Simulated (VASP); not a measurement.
Consider the following.

```
PbO2
1.0
    7.18894     0.00000     0.00000
    0.00000     3.44766     0.00000
    0.00000     0.00000    29.75092
O Pb
16 8
Direct
  0.25000   0.00000   0.27362
  0.75000   0.00000   0.39231
  0.56481   0.50000   0.31771
  0.93519   0.50000   0.31771
  0.25000   0.00000   0.36619
  0.25000   0.00000   0.51407
  0.05687   0.50000   0.43954
  0.44313   0.50000   0.43954
  0.75000   0.00000   0.48593
  0.75000   0.00000   0.63381
  0.55687   0.50000   0.56046
  0.94313   0.50000   0.56046
  0.25000   0.00000   0.60769
  0.06481   0.50000   0.68229
  0.43519   0.50000   0.68229
  0.75000   0.00000   0.72638
  0.75000   0.00000   0.32154
  0.25000   0.50000   0.31630
  0.25000   0.00000   0.43952
  0.75000   0.50000   0.44008
  0.75000   0.00000   0.56048
  0.25000   0.50000   0.55992
  0.25000   0.00000   0.67846
  0.75000   0.50000   0.68370
```

Calculation: PBE GGA, VASP's PBE PAW potentials (set 64) (plane waves; VASP). Numerical set-up: PREC = Normal, LREAL = Auto, EDIFF = 1E-5, 450 eV cut-off, 4×8×1 Γ-centred mesh, first-order Methfessel-Paxton smearing of 0.10 eV, potentials O Pb_d.

Q: The ions are relaxed. Predict the relaxed structure.

A: 
```
PbO2
1.0
    7.18894     0.00000     0.00000
    0.00000     3.44766     0.00000
    0.00000     0.00000    29.75092
O Pb
16 8
Direct
  0.25000   0.00000   0.26988
  0.75000   0.00000   0.39582
  0.56515   0.50000   0.31247
  0.93485   0.50000   0.31247
  0.25000   0.00000   0.36253
  0.25000   0.00000   0.51104
  0.05621   0.50000   0.43911
  0.44379   0.50000   0.43911
  0.75000   0.00000   0.48896
  0.75000   0.00000   0.63747
  0.55621   0.50000   0.56089
  0.94379   0.50000   0.56089
  0.25000   0.00000   0.60418
  0.06515   0.50000   0.68753
  0.43485   0.50000   0.68753
  0.75000   0.00000   0.73012
  0.75000   0.00000   0.32381
  0.25000   0.50000   0.31225
  0.25000   0.00000   0.43575
  0.75000   0.50000   0.44379
  0.75000   0.00000   0.56425
  0.25000   0.50000   0.55621
  0.25000   0.00000   0.67619
  0.75000   0.50000   0.68775
```

Q: How much energy does the relaxation gain?

A: The energy (σ→0) changes by -11.2 meV/atom, in 26 ionic steps.

The cell is a thin slab with vacuum, built from PbO2 (rutile): (110) face.
